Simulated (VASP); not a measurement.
Computed with PW91 GGA, VASP's PBE PAW potentials (set 64) (plane waves; VASP).

VASP input:

**KPOINTS**
```
Automatic mesh
0
Gamma
6 6 3
0 0 0
```

POSCAR:
```
MgI2
1
    2.1440566650    -3.7136146278     0.0000000000
    2.1440566650     3.7136146278     0.0000000000
    0.0000000000     0.0000000000     7.8526528148
Mg I
1 2
Direct
  0.0000000000   1.0000000000   0.0000000000
  0.3333330000   0.6666670000   0.2172600835
  0.6666670000   0.3333330000   0.7827399165
```

INCAR:
```
# general
SYSTEM  = MgI2
PREC    = Accurate
ENCUT   = 520
LREAL   = .FALSE.   # projection in real space or not
LASPH   = .TRUE.   # aspherical one-centre terms

# electronic loop
EDIFF   = 1E-7
NELM    = 100   # most electronic steps
ALGO    = Normal
LMAXMIX = 4   # l cut-off of mixed one-centre charges

# smearing
ISMEAR  = 0
SIGMA   = 0.05

# functional
GGA     = 91   # PW91

# ions
IBRION  = 2
NSW     = 30
ISIF    = 4   # ions and shape, fixed volume
EDIFFG  = -0.01

# output
LWAVE   = .FALSE.
LCHARG  = .FALSE.
```

POTCAR, in this order: Mg I (PBE.64 set). Program: vasp_std.

Output

File OSZICAR:
```
...
DAV:   3    -0.783876673944E+01   -0.66614E+01   -0.66343E+01   516   0.504E+01
DAV:   4    -0.797743224847E+01   -0.13867E+00   -0.13863E+00   524   0.901E+00
DAV:   5    -0.797999783618E+01   -0.25656E-02   -0.25655E-02   532   0.130E+00    0.352E+00
DAV:   6    -0.781900645038E+01    0.16099E+00   -0.18320E-01   432   0.235E+00    0.249E+00
DAV:   7    -0.778779921276E+01    0.31207E-01   -0.14813E-01   476   0.213E+00    0.779E-01
DAV:   8    -0.778593397550E+01    0.18652E-02   -0.10279E-02   464   0.626E-01    0.215E-01
DAV:   9    -0.778603018662E+01   -0.96211E-04   -0.11099E-03   512   0.236E-01    0.899E-02
DAV:  10    -0.778602001539E+01    0.10171E-04   -0.37711E-05   500   0.509E-02    0.416E-02
DAV:  11    -0.778602446563E+01   -0.44502E-05   -0.18658E-05   492   0.339E-02    0.226E-02
DAV:  12    -0.778602504742E+01   -0.58179E-06   -0.15083E-06   532   0.937E-03    0.958E-03
DAV:  13    -0.778602515154E+01   -0.10411E-06   -0.65253E-08   372   0.199E-03    0.681E-03
DAV:  14    -0.778602535785E+01   -0.20631E-06   -0.23291E-07   444   0.363E-03    0.278E-03
DAV:  15    -0.778602533190E+01    0.25949E-07   -0.25211E-08   296   0.117E-03
   1 F= -.77860253E+01 E0= -.77860253E+01  d E =-.778603E+01
       N       E                     dE             d eps       ncg     rms          rms(c)
DAV:   1    -0.779224939965E+01   -0.62240E-02   -0.29103E-01   420   0.313E+00    0.215E-01
DAV:   2    -0.779317576208E+01   -0.92636E-03   -0.11236E-02   496   0.737E-01    0.727E-02
DAV:   3    -0.779312475155E+01    0.51011E-04   -0.14934E-04   476   0.111E-01    0.559E-02
DAV:   4    -0.779309531209E+01    0.29439E-04   -0.80938E-05   480   0.588E-02    0.248E-02
DAV:   5    -0.779309664948E+01   -0.13374E-05   -0.15733E-05   480   0.242E-02    0.522E-03
DAV:   6    -0.779309699590E+01   -0.34642E-06   -0.81497E-07   472   0.670E-03    0.436E-03
DAV:   7    -0.779309721899E+01   -0.22310E-06   -0.31190E-07   428   0.495E-03    0.733E-04
DAV:   8    -0.779309724989E+01   -0.30898E-07   -0.48408E-08   332   0.182E-03
   2 F= -.77930972E+01 E0= -.77930972E+01  d E =-.707192E-02
       N       E                     dE             d eps       ncg     rms          rms(c)
DAV:   1    -0.779919039852E+01   -0.60932E-02   -0.26168E+00   412   0.941E+00    0.637E-01
DAV:   2    -0.780743031800E+01   -0.82399E-02   -0.99797E-02   492   0.220E+00    0.201E-01
DAV:   3    -0.780698857296E+01    0.44175E-03   -0.13540E-03   472   0.334E-01    0.155E-01
DAV:   4    -0.780671240634E+01    0.27617E-03   -0.70136E-04   488   0.172E-01    0.694E-02
DAV:   5    -0.780671484419E+01   -0.24378E-05   -0.13710E-04   472   0.711E-02    0.146E-02
DAV:   6    -0.780671594152E+01   -0.10973E-05   -0.67359E-06   480   0.195E-02    0.123E-02
DAV:   7    -0.780671751567E+01   -0.15742E-05   -0.23993E-06   424   0.139E-02    0.222E-03
DAV:   8    -0.780671792607E+01   -0.41040E-06   -0.53218E-07   464   0.624E-03    0.204E-03
DAV:   9    -0.780671795955E+01   -0.33485E-07   -0.23996E-07   432   0.419E-03
   3 F= -.78067180E+01 E0= -.78067180E+01  d E =-.206926E-01
       N       E                     dE             d eps       ncg     rms          rms(c)
DAV:   1    -0.776610573849E+01    0.40612E-01   -0.10459E+01   412   0.189E+01    0.127E+00
DAV:   2    -0.779897275633E+01   -0.32867E-01   -0.39629E-01   488   0.439E+00    0.352E-01
DAV:   3    -0.779733603542E+01    0.16367E-02   -0.56086E-03   484   0.676E-01    0.274E-01
DAV:   4    -0.779623328342E+01    0.11028E-02   -0.26581E-03   484   0.333E-01    0.124E-01
DAV:   5    -0.779621377723E+01    0.19506E-04   -0.52452E-04   484   0.138E-01    0.282E-02
DAV:   6    -0.779621303038E+01    0.74685E-06   -0.27251E-05   464   0.406E-02    0.240E-02
DAV:   7    -0.779621707802E+01   -0.40476E-05   -0.96888E-06   424   0.267E-02    0.510E-03
DAV:   8    -0.779621862776E+01   -0.15497E-05   -0.25194E-06   432   0.159E-02    0.396E-03
DAV:   9    -0.779621870382E+01   -0.76055E-07   -0.87595E-07   428   0.816E-03
   4 F= -.77962187E+01 E0= -.77962187E+01  d E =-.101934E-01
       N       E                     dE             d eps       ncg     rms          rms(c)
DAV:   1    -0.779314421982E+01    0.30744E-02   -0.53361E+00   412   0.133E+01    0.983E-01
DAV:   2    -0.781076045548E+01   -0.17616E-01   -0.21361E-01   484   0.317E+00    0.361E-01
DAV:   3    -0.780971649964E+01    0.10440E-02   -0.29635E-03   484   0.490E-01    0.281E-01
DAV:   4    -0.780907802899E+01    0.63847E-03   -0.17442E-03   476   0.272E-01    0.115E-01
DAV:   5    -0.780907674211E+01    0.12869E-05   -0.30820E-04   472   0.110E-01    0.267E-02
DAV:   6    -0.780907045028E+01    0.62918E-05   -0.22950E-05   488   0.342E-02    0.214E-02
DAV:   7    -0.780907094838E+01   -0.49810E-06   -0.71477E-06   436   0.245E-02    0.846E-03
DAV:   8    -0.780907187995E+01   -0.93156E-06   -0.15064E-06   456   0.979E-03    0.160E-03
DAV:   9    -0.780907216972E+01   -0.28978E-06   -0.37851E-07   424   0.583E-03    0.650E-04
DAV:  10    -0.780907217632E+01   -0.65971E-08   -0.16961E-08   272   0.961E-04
   5 F= -.78090722E+01 E0= -.78090722E+01  d E =-.230468E-01
       N       E                     dE             d eps       ncg     rms          rms(c)
DAV:   1    -0.782855117539E+01   -0.19479E-01   -0.10087E+00   408   0.543E+00    0.623E-01
DAV:   2    -0.782080581636E+01    0.77454E-02   -0.25945E-02   452   0.121E+00    0.268E-01
DAV:   3    -0.781619312296E+01    0.46127E-02   -0.39470E-03   496   0.406E-01    0.144E-01
DAV:   4    -0.781485222746E+01    0.13409E-02   -0.35567E-03   492   0.353E-01    0.454E-02
DAV:   5    -0.781492977574E+01   -0.77548E-04   -0.30715E-04   432   0.118E-01    0.367E-02
DAV:   6    -0.781493174974E+01   -0.19740E-05   -0.18831E-05   484   0.294E-02    0.215E-02
DAV:   7    -0.781494302928E+01   -0.11280E-04   -0.26916E-05   412   0.483E-02    0.455E-03
DAV:   8    -0.781494299257E+01    0.36709E-07   -0.55301E-07   512   0.583E-03
   6 F= -.78149430E+01 E0= -.78149430E+01  d E =-.587082E-02
       N       E                     dE             d eps       ncg     rms          rms(c)
DAV:   1    -0.786253897913E+01   -0.47596E-01   -0.32967E+00   408   0.984E+00    0.115E+00
DAV:   2    -0.783705376566E+01    0.25485E-01   -0.84463E-02   444   0.218E+00    0.486E-01
DAV:   3    -0.782190332548E+01    0.15150E-01   -0.12124E-02   496   0.713E-01    0.263E-01
DAV:   4    -0.781693063086E+01    0.49727E-02   -0.12476E-02   484   0.662E-01    0.880E-02
DAV:   5    -0.781720877398E+01   -0.27814E-03   -0.10780E-03   444   0.223E-01    0.685E-02
DAV:   6    -0.781721090513E+01   -0.21311E-05   -0.62858E-05   484   0.539E-02    0.416E-02
DAV:   7    -0.781724110851E+01   -0.30203E-04   -0.93836E-05   420   0.919E-02    0.827E-03
DAV:   8    -0.781724134349E+01   -0.23498E-06   -0.18924E-06   516   0.112E-02    0.503E-03
DAV:   9    -0.781724251772E+01   -0.11742E-05   -0.20425E-06   420   0.163E-02    0.230E-03
DAV:  10    -0.781724247495E+01    0.42763E-07   -0.17073E-07   380   0.325E-03
   7 F= -.78172425E+01 E0= -.78172425E+01  d E =-.817030E-02
       N       E                     dE             d eps       ncg     rms          rms(c)
DAV:   1    -0.782156218910E+01   -0.43197E-02   -0.27981E-01   408   0.286E+00    0.324E-01
DAV:   2    -0.781940202180E+01    0.21602E-02   -0.73681E-03   452   0.645E-01    0.141E-01
DAV:   3    -0.781807104206E+01    0.13310E-02   -0.12330E-03   480   0.228E-01    0.747E-02
DAV:   4    -0.781770557084E+01    0.36547E-03   -0.95159E-04   496   0.183E-01    0.224E-02
DAV:   5    -0.781770286662E+01    0.27042E-05   -0.80448E-05   440   0.628E-02    0.195E-02
DAV:   6    -0.781770158949E+01    0.12771E-05   -0.55070E-06   504   0.166E-02    0.109E-02
DAV:   7    -0.781770280044E+01   -0.12109E-05   -0.63471E-06   416   0.248E-02    0.190E-03
DAV:   8    -0.781770278531E+01    0.15126E-07   -0.15854E-07   404   0.319E-03
   8 F= -.78177028E+01 E0= -.78177028E+01  d E =-.863061E-02
```

**OUTCAR**
```
------------------------ aborting loop because EDIFF is reached ----------------------------------------
  FORCE on cell =-STRESS in cart. coord.  units (eV):
  Direction    XX          YY          ZZ          XY          YZ          ZX
  --------------------------------------------------------------------------------------
  Total        0.0102604      0.0102604      0.0182390     -0.0000000      0.0000000      0.0000000
  in kB        0.1314601      0.1314600      0.2336858     -0.0000000      0.0000000      0.0000000
  external PRESSURE =       0.1655353 kB  Pullay stress =       0.0000000 kB
  volume of cell :      125.05
      direct lattice vectors                 reciprocal lattice vectors
     2.102207311 -3.641129573 -0.000000000     0.237845239 -0.137320024 -0.000000000
     2.102207311  3.641129573  0.000000000     0.237845239  0.137320024 -0.000000000
     0.000000000  0.000000000  8.168415361     0.000000000 -0.000000000  0.122422766
 POSITION                                       TOTAL-FORCE (eV/Angst)
 -----------------------------------------------------------------------------------
      0.00000      0.00000      0.00000         0.000000      0.000000      0.000000
      2.10221      1.21371      1.67080         0.000000      0.000000      0.005611
      2.10221     -1.21371      6.49762        -0.000000     -0.000000     -0.005611
 -----------------------------------------------------------------------------------
    total drift:                                0.000000      0.000000      0.000000
  FREE ENERGIE OF THE ION-ELECTRON SYSTEM (eV)
  ---------------------------------------------------
  free  energy   TOTEN  =        -7.8177027853 eV

  energy  without entropy=       -7.8177027853  energy(sigma->0) =       -7.81770279

 reached required accuracy - stopping structural energy minimisation
```
(Selected blocks of OUTCAR.)

**CONTCAR**
```
MgI2
   1.00000000000000
     2.1022073114794719   -3.6411295725203638   -0.0000000000000000
     2.1022073114794719    3.6411295725203638    0.0000000000000000
     0.0000000000000000    0.0000000000000000    8.1684153609756702
  Mg              I
     1     2
Direct
     0.0000000000000000    0.0000000000000000    0.0000000000000000
     0.3333330000000032    0.6666669999999968    0.2045435432895934
     0.6666669999999968    0.3333330000000032    0.7954564567104067
```

Without a dispersion term in the relaxation, distances and binding between the weakly bound layers, chains or molecules are unreliable, and so is what depends on them.

The compound is MgI2 in the 1T layered structure. This cell is one point of a volume scan, at 1.06 of the reference volume. Symmetry was kept, so distortions that lower it aren't found.
